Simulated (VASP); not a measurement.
# A metal, barrier and metal stack: ZrC/BP/ZrC, part 2 of 2

How do the layers of this stack line up?

VASP 6.6.1; PBE; plane waves and PAW (C, Zr_sv, P, B).

So far: Starting point; Relaxing the slab.

**2. Relaxing the slab (continued)**

Relaxation path (22 of 30):

```csv
step,energy less that of the first step (eV),largest force (eV/Å)
1,0.0000,2.0270
2,-0.8036,1.6027
4,-2.0206,0.7833
5,-2.0206,0.7841
7,-2.1477,0.5491
8,-2.1725,0.2429
9,-2.1735,0.2560
11,-2.2510,0.3269
12,-2.2215,0.7765
13,-2.2606,0.4242
15,-2.3127,0.3658
16,-2.2935,1.0256
18,-2.3463,0.2417
19,-2.3607,0.5260
20,-2.3799,0.3408
22,-2.3895,0.1609
23,-2.3929,0.0690
24,-2.3930,0.0791
26,-2.3936,0.0475
27,-2.3936,0.0614
29,-2.3945,0.0512
30,-2.3948,0.0292
```

The atoms that moved most (Å):

```csv
atom,dx,dy,dz,length
C4,0.000,0.000,-0.692,0.692
C1,0.000,0.000,0.655,0.655
C3,0.000,0.000,-0.567,0.567
C2,0.000,0.000,0.527,0.527
Zr7,0.000,0.000,-0.170,0.170
Zr8,0.000,0.000,-0.160,0.160
P11,0.000,0.000,0.151,0.151
Zr6,0.000,0.000,0.119,0.119
```

The relaxed structure:

```xyz
14
Lattice="3.3300 0.0000 0.0000 -1.6650 2.8839 0.0000 0.0000 0.0000 35.4345" Properties=species:S:1:pos:R:3
C     0.0000    0.0000    8.6546
C     1.6650    0.9613   11.2465
C     0.0000    1.9226   24.1478
C     0.0000    0.0000   26.7428
Zr    0.0000    1.9226    9.4691
Zr    0.0000    0.0000   12.1986
Zr    0.0000    0.0000   23.1854
Zr    1.6650    0.9613   25.9147
P     0.0000    0.0000   14.9376
P     0.0000    1.9226   17.5717
P     1.6650    0.9613   20.2253
B     0.0000    1.9226   15.5712
B     1.6650    0.9613   18.1689
B     0.0000    0.0000   20.6975
```

Numbers from this step:

```
electronic cycles       : 329
electrons               : 88
free energy (TOTEN)     : -106.5501 eV
energy at zero smearing : -106.4426 eV
Fermi energy            : 1.552 eV
metallic                : yes
dipole moment           : 0, 0, 0.001806 e·Å
```

The run ended after 30 ionic steps, 2.395 eV below its first step, once the forces on the free atoms met EDIFFG = -0.03.

**3. Potential and states of the slab**

A static run writes the electrostatic potential without exchange and correlation (LVHAR), which is flat in the vacuum and gives the level to count from. The dipole correction cancels the field that unlike faces would set up across the vacuum.

INCAR

```
SYSTEM = Zr4B3P3C4
PREC = Normal
ENCUT = 400
EDIFF = 1E-06
NELM = 120
ISMEAR = -1
SIGMA = 0.1
LREAL = Auto
ALGO = Fast
GGA = PE
NBANDS = 76
LORBIT = 11
LWAVE = .FALSE.
LCHARG = .TRUE.
IDIPOL = 3
LDIPOL = .TRUE.
DIPOL = 0.5 0.5 0.501
LVHAR = .TRUE.
LVACPOTAV = .TRUE.
LELF = .TRUE.
NEDOS = 1500
```

POSCAR

```
Zr4B3P3C4
1.0
    3.3300000000      0.0000000000      0.0000000000
   -1.6650000000      2.8838645946      0.0000000000
    0.0000000000      0.0000000000     35.4345095304
C Zr P B
4 4 3 3
Direct
    0.0000000000      0.0000000000      0.2442423221
    0.6666666700      0.3333333300      0.3173891738
    0.3333333300      0.6666666700      0.6814764092
    0.0000000000      0.0000000000      0.7547115175
    0.3333333300      0.6666666700      0.2672271869
    0.0000000000      0.0000000000      0.3442564358
    0.0000000000      0.0000000000      0.6543161878
    0.6666666700      0.3333333300      0.7313394889
    0.0000000000      0.0000000000      0.4215552284
    0.3333333300      0.6666666700      0.4958910164
    0.6666666700      0.3333333300      0.5707789406
    0.3333333300      0.6666666700      0.4394366860
    0.6666666700      0.3333333300      0.5127450326
    0.0000000000      0.0000000000      0.5841069168
```

KPOINTS

```
Automatic mesh
0
Gamma
9 9 1
0 0 0
```

Potentials, in the order of the species: C, Zr_sv, P and B (PBE family, release 64).

The run is started by

```
$ mpirun -np 4 vasp_std
```

Log:

```text
[banner, memory and clock lines left out]
running    4 mpi-ranks, on    1 nodes
 distrk:  each k-point on    4 cores,    1 groups
 distr:  one band on    1 cores,    4 groups

 POSCAR found type information on POSCAR C ZrP B
 POSCAR found :  4 types and      14 ions
 LDA part: xc-table for (Slater+PW92), standard interpolation
 POSCAR, INCAR and KPOINTS ok, starting setup
 FFT: planning ... GRIDC
 FFT: planning ... GRID_SOFT
 FFT: planning ... GRID
 WAVECAR not read
 entering main loop
       N       E                     dE             d eps       ncg     rms          rms(c)
DAV:   1     0.573979397705E+03    0.57398E+03   -0.36501E+04  1984   0.851E+02
DAV:   2    -0.610333786673E+02   -0.63501E+03   -0.60258E+03  2180   0.268E+02
DAV:   3    -0.118941160885E+03   -0.57908E+02   -0.56885E+02  2576   0.633E+01
DAV:   4    -0.125494067755E+03   -0.65529E+01   -0.65175E+01  3136   0.177E+01
DAV:   5    -0.125830017092E+03   -0.33595E+00   -0.33589E+00  2560   0.321E+00    0.487E+01
RMM:   6    -0.167891352908E+03   -0.42061E+02   -0.38853E+01  2387   0.131E+01    0.316E+01
RMM:   7    -0.446712702742E+03   -0.27882E+03   -0.20342E+02  2930   0.215E+01    0.569E+01
RMM:   8    -0.595310752987E+03   -0.14860E+03   -0.15278E+02  3108   0.224E+01    0.614E+01
RMM:   9    -0.128585934091E+03    0.46672E+03   -0.13190E+01  2356   0.864E+00    0.235E+01
RMM:  10    -0.113293058773E+03    0.15293E+02   -0.64555E+00  2426   0.600E+00    0.130E+01
RMM:  11    -0.113328234643E+03   -0.35176E-01   -0.23769E+00  2675   0.345E+00    0.119E+01
RMM:  12    -0.109048955134E+03    0.42793E+01   -0.99746E-01  2891   0.220E+00    0.843E+00
RMM:  13    -0.107595293343E+03    0.14537E+01   -0.13766E+00  3001   0.221E+00    0.521E+00
RMM:  14    -0.106818262259E+03    0.77703E+00   -0.41116E-01  3222   0.122E+00    0.352E+00
RMM:  15    -0.107030621940E+03   -0.21236E+00   -0.17655E-01  3098   0.881E-01    0.422E+00
RMM:  16    -0.107131805113E+03   -0.10118E+00   -0.22226E-01  2948   0.121E+00    0.442E+00
RMM:  17    -0.106622280113E+03    0.50952E+00   -0.93321E-02  2967   0.709E-01    0.160E+00
RMM:  18    -0.106560035847E+03    0.62244E-01   -0.27693E-02  3169   0.419E-01    0.452E-01
RMM:  19    -0.106557165791E+03    0.28701E-02   -0.12449E-02  3254   0.252E-01    0.426E-01
RMM:  20    -0.106552742666E+03    0.44231E-02   -0.56158E-03  3253   0.171E-01    0.380E-01
RMM:  21    -0.106550490171E+03    0.22525E-02   -0.34500E-03  3286   0.130E-01    0.277E-01
RMM:  22    -0.106548767806E+03    0.17224E-02   -0.13858E-03  3361   0.837E-02    0.758E-02
RMM:  23    -0.106548655279E+03    0.11253E-03   -0.84625E-04  3343   0.643E-02    0.512E-02
RMM:  24    -0.106548928165E+03   -0.27289E-03   -0.41715E-04  3362   0.458E-02    0.288E-02
RMM:  25    -0.106549291358E+03   -0.36319E-03   -0.21436E-04  3382   0.315E-02    0.260E-02
RMM:  26    -0.106549637913E+03   -0.34655E-03   -0.12434E-04  3278   0.234E-02    0.275E-02
WARNING in EDDRMM: call to ZHEGV failed, returncode =   8  4      6
RMM:  27    -0.106549760355E+03   -0.12244E-03   -0.66999E-05  3218   0.167E-02    0.182E-02
WARNING in EDDRMM: call to ZHEGV failed, returncode =   6  3      9
RMM:  28    -0.106549844643E+03   -0.84288E-04   -0.29297E-05  3038   0.116E-02    0.273E-02
RMM:  29    -0.106549944418E+03   -0.99775E-04   -0.25263E-05  3116   0.109E-02    0.829E-03
WARNING in EDDRMM: call to ZHEGV failed, returncode =   6  3     15
RMM:  30    -0.106549997617E+03   -0.53199E-04   -0.14719E-05  2995   0.812E-03    0.494E-03
RMM:  31    -0.106550031541E+03   -0.33924E-04   -0.78301E-06  2636   0.579E-03    0.687E-03
RMM:  32    -0.106550055637E+03   -0.24096E-04   -0.50553E-06  2404   0.465E-03    0.569E-03
WARNING in EDDRMM: call to ZHEGV failed, returncode =   6  3     13
RMM:  33    -0.106550064004E+03   -0.83668E-05   -0.27733E-06  2052   0.358E-03    0.202E-03
RMM:  34    -0.106550069100E+03   -0.50964E-05   -0.19445E-06  1874   0.290E-03    0.190E-03
RMM:  35    -0.106550069778E+03   -0.67793E-06   -0.11288E-06  1554   0.226E-03
|                                                                             |
|           W    W    AA    RRRRR   N    N  II  N    N   GGGG   !!!           |
|           W    W   A  A   R    R  NN   N  II  NN   N  G    G  !!!           |
|           W    W  A    A  R    R  N N  N  II  N N  N  G       !!!           |
|           W WW W  AAAAAA  RRRRR   N  N N  II  N  N N  G  GGG   !            |
|           WW  WW  A    A  R   R   N   NN  II  N   NN  G    G                |
|           W    W  A    A  R    R  N    N  II  N    N   GGGG   !!!           |
|                                                                             |
|     Did not find any points to average over, which means that no vacuum     |
|     field-free region was found. Please increase the size of  your cell     |
|     in the dimension of the dipole correction to obtain accurate            |
|     workfunction values.                                                    |
|                                                                             |

   1 F= -.10655007E+03 E0= -.10644265E+03  d E =-.214842E+00
```

Run time: 2 min. Hardware: 4 MPI ranks of AMD EPYC 7R43, shared host; peak memory 0.54 GiB.

From OUTCAR (step 3):

```text
The static configuration has the point symmetry C_3v.

 Found     12 irreducible k-points:

   k-points           NKPTS =     12   k-points in BZ     NKDIM =     12   number of bands    NBANDS=     76

   NELECT =      88.0000    total number of electrons

 dipolmoment           0.000000      0.000000      0.001858 electrons x Angstroem

 E-fermi :   1.5527

 k-point     1 :       0.0000    0.0000    0.0000
  band No.  band energies     occupation
    ...
     40       0.1509      2.00000
     41       0.2835      1.99999
     42       0.2836      1.99999
     43       0.9414      1.99558
     44       0.9414      1.99558
     45       2.0805      0.01015
     46       3.7095      0.00000
     47       3.7095      0.00000
     48       3.8972      0.00000
     49       3.8972      0.00000
    ...

 k-point     2 :       0.1111   -0.0000    0.0000
  band No.  band energies     occupation
    ...
     40       0.2399      2.00000
     41       0.3339      1.99999
     42       0.3453      1.99999
     43       0.4277      1.99997
     44       0.7015      1.99960
     45       2.0093      0.02057
     46       3.3150      0.00000
     47       3.5200      0.00000
     48       3.6284      0.00000
     49       3.8271      0.00000
    ...

  Total        6.1198155      6.1198155     -0.9422633      0.0000000      0.0000000      0.0000000
  in kB       28.8139891     28.8139891     -4.4364677      0.0000000      0.0000000      0.0000000
  external PRESSURE =      17.7305035 kB  Pullay stress =       0.0000000 kB

 POSITION                                       TOTAL-FORCE (eV/Angst)
 -----------------------------------------------------------------------------------
      0.00000      0.00000      8.65461         0.000000     -0.000000     -0.001784
      1.66500      0.96129     11.24653        -0.000000      0.000000      0.029779
     -0.00000      1.92258     24.14778         0.000000     -0.000000     -0.007320
      0.00000      0.00000     26.74283        -0.000000     -0.000000     -0.003991
     -0.00000      1.92258      9.46906        -0.000000      0.000000     -0.012048
      0.00000      0.00000     12.19856         0.000000     -0.000000      0.019118
      0.00000      0.00000     23.18537         0.000000     -0.000000     -0.003393
      1.66500      0.96129     25.91466        -0.000000      0.000000      0.011460
      0.00000      0.00000     14.93760         0.000000     -0.000000     -0.014702
     -0.00000      1.92258     17.57165         0.000000     -0.000000      0.024176
      1.66500      0.96129     20.22527        -0.000000     -0.000000     -0.008653
     -0.00000      1.92258     15.57122         0.000000     -0.000000     -0.015016
      1.66500      0.96129     18.16887        -0.000000     -0.000000     -0.015613
      0.00000      0.00000     20.69754         0.000000     -0.000000     -0.002014
 -----------------------------------------------------------------------------------
    total drift:                               -0.000011     -0.000009      0.014362

  FREE ENERGIE OF THE ION-ELECTRON SYSTEM (eV)
  ---------------------------------------------------
  free  energy   TOTEN  =      -106.5500697781 eV

  energy  without entropy=     -106.3352280484  energy(sigma->0) =     -106.44264891

 vacuum level on the upper side and lower side of the slab         7.738         7.705

 total charge
# of ion       s       p       d       tot
------------------------------------------
    1        0.958   1.436   0.000   2.393
    2        0.901   1.506   0.000   2.407
    3        0.900   1.508   0.000   2.408
    4        0.958   1.429   0.000   2.387
    5        2.189   6.026   1.841  10.056
    6        2.214   6.007   1.796  10.017
    7        2.216   6.006   1.807  10.029
    8        2.189   6.024   1.830  10.042
    9        1.004   1.527   0.000   2.531
   10        0.999   1.522   0.000   2.521
   11        0.991   1.498   0.000   2.489
   12        0.657   1.150   0.000   1.808
   13        0.665   1.148   0.000   1.813
   14        0.666   1.194   0.000   1.860
--------------------------------------------------
tot         17.508  37.980   7.274  62.762

[... 6 parts as in an earlier step ...]

[... 6 further parts left out ...]
```

This step gave:

```
electronic cycles                          : 35
Fermi energy                               : 1.553 eV
DOS at the Fermi level                     : 6.670 states/eV/cell
dipole moment                              : 0, 0, 0.001858 e·Å
vacuum levels                              : 7.738, 7.705 eV
work functions of the upper and lower face : 6.185, 6.152 eV
```

The density of states has structure finer than the step of the table below, so its rows give means over 0.5 eV, whole bins alone (the curve runs from -12.0 to 7.99 eV). Peaks (eV: height): total -2.03: 11.6, 4.11: 12.1, 5.48: 10.6, 7.10: 10.3; C s -9.36: 2.35, -8.00: 2.47; C p -3.61: 1.19, -2.03: 2.52, -0.45: 2.10, 7.10: 0.795; Zr d -2.03: 2.74, -0.45: 2.48, 4.11: 5.74, 7.10: 3.12; P s -11.62: 1.17, -11.07: 0.948, -10.43: 0.829, 3.52: 0.245.

The density of states by energy, zero at the Fermi level; means over each step; 7 of 8 lines; values in states/eV/cell:

```csv
energy (eV),total,C s,C p,Zr d,P s,P p,B s
-11.5,2.29,0.00107,0,0.00227,0.946,0.0362,0.233
-11.0,1.77,0.00457,7.9e-6,0.00219,0.774,0.0242,0.139
-10.5,1.81,0.154,0.00104,0.00854,0.660,0.0154,0.0615
-10.0,2.28,0.579,0.00372,0.0540,0.408,0.00787,0.0153
-9.5,4.25,1.81,0.00581,0.402,0.0189,0.00167,0.00190
-9.0,2.21,0.966,0.00533,0.236,0.00142,0.00157,0.00163
-8.5,3.09,1.21,0.0227,0.223,0.00966,0.0675,0.0724
-8.0,6.46,2.04,0.0292,0.505,0.0596,0.373,0.519
-7.5,3.00,0.238,0.00319,0.0703,0.129,0.453,0.597
-7.0,2.46,0.00681,6.3e-4,0.0135,0.178,0.445,0.466
-6.5,0.973,9.4e-4,5.5e-5,0.00426,0.0941,0.180,0.169
-6.0,1.05,4.6e-4,1.6e-4,0.00497,0.0873,0.214,0.125
-5.5,1.55,5.2e-4,0.00161,0.0103,0.0515,0.358,0.0722
-5.0,3.24,0.00380,0.0104,0.0378,0.107,0.725,0.165
-4.5,3.34,0.00811,0.0667,0.0963,0.0857,0.703,0.137
-4.0,6.67,0.0469,0.617,0.677,0.0572,0.898,0.104
-3.5,7.91,0.0682,1.01,1.12,0.0517,0.853,0.0684
-3.0,7.70,0.0230,1.01,1.19,0.0461,0.921,0.0714
-2.5,10.1,0.0110,1.96,2.32,0.0254,0.614,0.0333
-2.0,10.9,0.0185,2.27,2.47,0.0242,0.637,0.0289
-1.5,6.96,0.0115,0.945,1.09,0.0406,0.968,0.0479
-1.0,3.91,0.0161,0.848,1.05,0.00613,0.244,0.00894
-0.5,8.55,0.0387,1.88,2.17,0.0114,0.189,0.0360
0.0,6.53,0.0295,1.65,1.18,0.00932,0.126,0.0257
0.5,3.14,0.0175,0.449,0.690,0.0117,0.0854,0.0299
1.0,4.19,0.0147,0.328,1.42,0.0254,0.0600,0.0360
1.5,3.74,0.00484,0.317,1.39,0.0377,0.0599,0.0438
2.0,4.78,0.00591,0.406,2.02,0.0529,0.0910,0.0563
2.5,4.34,0.00713,0.338,1.69,0.0676,0.0963,0.0821
3.0,5.85,0.0135,0.353,2.06,0.146,0.179,0.152
3.5,6.31,0.0278,0.319,1.98,0.222,0.253,0.208
4.0,10.5,0.0502,0.629,4.81,0.174,0.300,0.139
4.5,10.1,0.0555,0.550,4.38,0.151,0.444,0.177
5.0,9.44,0.0646,0.491,3.54,0.164,0.579,0.173
5.5,9.96,0.0749,0.680,3.67,0.142,0.589,0.176
6.0,7.36,0.0469,0.378,2.43,0.107,0.493,0.156
6.5,8.48,0.0696,0.501,2.22,0.126,0.593,0.218
7.0,9.67,0.221,0.706,2.84,0.121,0.485,0.193
7.5,8.32,0.255,0.551,2.49,0.102,0.318,0.146
```

The planar average of the electrostatic potential oscillates, so the rows of the table below give means over windows of 1 Å about each position, cut where the curve ends. Its maxima inside the range that stand out by 2 % of the span (Å: eV): 10.5: -1.17, 13.8: 1.90, 16.4: 1.39, 19.1: 1.45, 21.7: 1.78, 24.8: -0.985. Its minima: 9.4: -16.5, 12.2: -17.1, 15.1: -15.9, 17.7: -16.5, 20.3: -17.5, 23.2: -16.9, 26.0: -16.5.

Zero at the Fermi level. The planar average of the electrostatic potential by height; means over each step:

```csv
height (Å),planar average of the electrostatic potential (eV)
0,6.16
1,6.16
2,6.16
3,6.16
4,6.16
5,6.16
6,6.15
7,5.90
8,1.25
9,-13.5
10,-9.43
11,-5.36
12,-15.6
13,-5.99
14,-0.265
15,-13.1
16,-2.78
17,-5.46
18,-11.7
19,-0.174
20,-11.7
21,-6.13
22,-0.737
23,-14.5
24,-9.77
25,-4.56
26,-15.3
27,-4.32
28,5.32
29,6.15
30,6.19
31,6.19
32,6.19
33,6.19
34,6.19
35,6.19
```

Density of states in the PAW spheres, an atom over height of the layer and energy from the Fermi level.

Values in states/eV, 22 rows by 14 columns, each cell a mean:
```
0.25 0.13 0.04 0.32 0.02 0.06 0.04 0.09 0.04 0.09 0.17 0.03 0.15 0.31
0.71 0.43 0.06 0.25 0.03 0.04 0.05 0.13 0.06 0.22 0.33 0.09 0.49 0.83
0.82 0.69 0.12 0.38 0.05 0.04 0.07 0.11 0.09 0.46 0.70 0.20 0.71 0.87
0.57 0.56 0.11 0.27 0.08 0.06 0.06 0.07 0.04 0.19 0.35 0.13 0.48 0.49
0.31 0.36 0.08 0.21 0.24 0.12 0.15 0.08 0.05 0.08 0.14 0.08 0.31 0.27
0.34 0.43 0.18 0.33 0.64 0.28 0.30 0.18 0.11 0.15 0.19 0.18 0.43 0.34
0.56 0.79 0.42 0.46 0.36 0.20 0.20 0.16 0.14 0.13 0.59 0.65 0.89 0.58
0.28 0.61 0.79 0.76 0.25 0.21 0.21 0.19 0.20 0.17 0.73 0.79 0.69 0.29
0.16 0.48 0.70 0.70 0.26 0.23 0.22 0.20 0.23 0.18 0.59 0.57 0.42 0.15
0.07 0.21 0.41 0.46 0.35 0.31 0.31 0.27 0.36 0.26 0.40 0.35 0.18 0.06
0.07 0.18 0.43 0.51 0.24 0.22 0.30 0.26 0.36 0.23 0.57 0.49 0.23 0.10
0.07 0.17 0.42 0.52 0.27 0.26 0.33 0.28 0.36 0.24 0.37 0.29 0.13 0.06
0.02 0.06 0.15 0.21 0.21 0.21 0.29 0.24 0.30 0.21 0.11 0.07 0.03 0.01
0.00 0.01 0.02 0.04 0.25 0.24 0.30 0.26 0.31 0.20 0.04 0.01 0.00 0.00
0.00 0.00 0.01 0.03 0.24 0.23 0.29 0.22 0.25 0.17 0.03 0.00 0.00 0.00
0.00 0.00 0.00 0.01 0.11 0.09 0.15 0.11 0.17 0.12 0.01 0.00 0.00 0.00
0.00 0.00 0.00 0.00 0.07 0.07 0.10 0.07 0.17 0.13 0.00 0.00 0.00 0.00
0.00 0.00 0.00 0.00 0.09 0.08 0.09 0.07 0.09 0.08 0.00 0.00 0.00 0.00
0.00 0.00 0.00 0.00 0.09 0.11 0.09 0.08 0.12 0.10 0.01 0.00 0.00 0.00
0.00 0.00 0.00 0.01 0.19 0.25 0.24 0.23 0.22 0.18 0.02 0.00 0.00 0.00
0.04 0.02 0.00 0.01 0.18 0.27 0.21 0.23 0.21 0.21 0.01 0.00 0.02 0.04
0.70 0.29 0.02 0.01 0.10 0.16 0.23 0.34 0.24 0.29 0.03 0.03 0.28 0.69
```
Columns: height of the layer (Å) from 8.7 to 26.7 (not evenly spaced); rows upwards: energy from the Fermi level (eV) from -7.9 to 0.5.

Valence density in the ca plane at fractional y = 0.000, with atoms of C and Zr and P and B within 0.2 Å of it. It is the smooth field of the valence electrons, not physical close to the nuclei.

Ten steps, logarithmic in the rise over the least value, from '0' (-0.1 e/Å³) to '9' (5.5 e/Å³), each cell a mean:
```
34577754334589986455545543333333334555555579
33466654434467875445556543333433334455554457
33445554444455543334455543344544334455443345
23334555444554433333444444445555444455433333
23334555444554433333344444445655444454433333
23344554444555443333445444445554434455443334
33456554444456764344555543334444334455544446
34567654334578986445555543333333334555554468
34677764334589996556503543333333334555555579
```
Columns run along c (16.0 Å, from fractional 0.20 to 0.66 of the cell), rows up along a (3.3 Å). Atoms in or near the plane, at fractional coordinates: C at (0.24, 0.00), Zr at (0.34, 0.00), Zr at (0.65, 0.00), P at (0.42, 0.00), B at (0.58, 0.00).

Electrostatic potential energy in the ca plane at fractional y = 0.000, with atoms of C and Zr and P and B within 0.2 Å of it. With pseudopotentials it is smooth inside the atoms' cores, unlike the true potential.

Values in eV, 5 rows by 16 columns, each cell a mean:
```
  8   8   8   8   8   8   6 -19  -9   3 -22 -52  -9 -26 -37   2
  8   8   8   8   8   8   7   2  -5   1  -2 -11   1   1  -2   3
  8   8   8   8   8   8   7   3 -13  -1   1   0   3   4   1   2
  8   8   8   8   8   8   7   0  -3   1  -6 -23  -1  -5  -9   3
  8   8   8   8   8   8   6 -23 -13   3 -27 -57 -12 -33 -46   2
```
Columns run along c (16.0 Å, from fractional 0.03 to 0.48 of the cell; values clipped at the 3rd and 97th percentile), rows up along a (3.3 Å). Atoms in or near the plane, at fractional coordinates: C at (0.24, 0.00), Zr at (0.34, 0.00), P at (0.42, 0.00).

ELF in the ca plane at fractional y = 0.000, with atoms of C and Zr and P and B within 0.2 Å of it. It is the smooth field of the valence electrons, not physical close to the nuclei.

Ten even steps from '0' (0.00) to '9' (0.94), each cell a mean:
```
00005677457642115888735995367410000000255226
00002478886421212577414887787410233210257767
00004467653211453233102567886322577631257876
00000012112321477531101124665334799863356764
00000000012321577642110113454335799963356653
00311234432211465321101346776323688742357875
00222478875211332355313777887411345421257876
00024678777532114788625996677410011100256547
00012576126752116888736994246510000000254106
```
Columns run along c (16.0 Å, from fractional 0.16 to 0.61 of the cell), rows up along a (3.3 Å). Atoms in or near the plane, at fractional coordinates: C at (0.24, 0.00), Zr at (0.34, 0.00), P at (0.42, 0.00), B at (0.58, 0.00).

The map of layer states is cut here 0.5 eV above the Fermi level, so it leaves out the states above that.

The vacuum level lies 6.19 eV above the Fermi level at the upper face; the two faces differ by 0.03 eV, the step that the slab's dipole of 0.002 e·Å makes.

The program found no field-free point at its default tolerance, but its printed level agrees with the flat part of the planar average.

On this mesh the fine structure of the density of states is sampling noise, and high empty states may be cut by the number of bands.

**4. Putting the energies together**

This step: slab, PBE; plane waves and PAW (VASP 6.6.1).

Derived from the runs above.

**5. Summary of results**

```json
{"work function of the clean slab": "6.19 eV", "work function of the lower face": "6.15 eV"}
```

**Reading.** The work function is 6.19 eV at the upper face and 6.15 eV at the lower. At the Fermi level the layers hold between 0.029 and 0.83 states/eV an atom; the least lies at a height of 14.9 Å. The atom that ends on top (C) moved inwards by 0.69 Å, counted from the mean of all atoms. The cell in the plane was kept as given and was not relaxed here.

[Lines on the potential files, build, host, timing and source positions are cut from VASP's logs without a mark.]

[Logs are printed without paths, hosts, clocks, repeated set-up lines and the standing remarks that a program may print on its own settings, such as how far it seeks lower states.]

[Hosts, paths, dates, database ids (printed as entryN), source tags and the programs' standing remarks are cut or masked in the printed files.]

[Runs that stopped without an error message from VASP are left out.]

[In band tables of VASP the shares of atoms and orbitals are scaled to a sum of 1 inside the atoms' spheres.]
